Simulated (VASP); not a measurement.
Level of theory: PBE GGA, VASP's PBE PAW potentials (set 64) (plane waves; VASP).

A VASP calculation is set up with these files.

INCAR:
```
! general
SYSTEM = LiCl
PREC   = Accurate
ENCUT  = 600   ! plane-wave cut-off (eV)
LREAL  = .False.   ! projection in real space or not
LASPH  = .True.

! electronic loop
EDIFF  = 1E-7   ! SCF stop (eV)
NELM   = 100
ALGO   = Normal

! smearing
ISMEAR = 0   ! Gaussian
SIGMA  = 0.05   ! width (eV)

! functional
GGA    = PE   ! PBE

! ions
IBRION = 2   ! conjugate gradients
NSW    = 30   ! most ionic steps
ISIF   = 2   ! forces and stress, cell fixed
EDIFFG = -0.01

! output
LWAVE  = .False.
LCHARG = .False.
```

**KPOINTS**
```
Automatic mesh
0
gamma
8 8 8
0 0 0
```

### POSCAR
```
LiCl
1.0
  0.0000000000   2.6085500000   2.5700000000
  2.6085500000   0.0000000000   2.5700000000
  2.6085500000   2.6085500000   0.0000000000
Li Cl
1 1
Direct
  0.0000000000   0.0000000000   0.0000000000
  0.5000000000   0.5000000000   0.5000000000
```

POTCAR, in this order: Li_sv Cl (PBE.64 set). Program: vasp_std.

Q: What will the output report for the number of irreducible k-points (NKPTS), number of bands (NBANDS), largest plane-wave count, number of space-group operations, FFT grid (NGX, NGY, NGZ)?

A: 
The number of irreducible k-points (NKPTS) comes out as 59. The number of bands (NBANDS) is 9, the largest plane-wave count comes out as 1211 and the number of space-group operations comes out as 16. The FFT grid (NGX, NGY, NGZ) is 30 × 30 × 30.

The compound is LiCl in the rock salt structure. This cell was strained or had an atom moved on purpose.
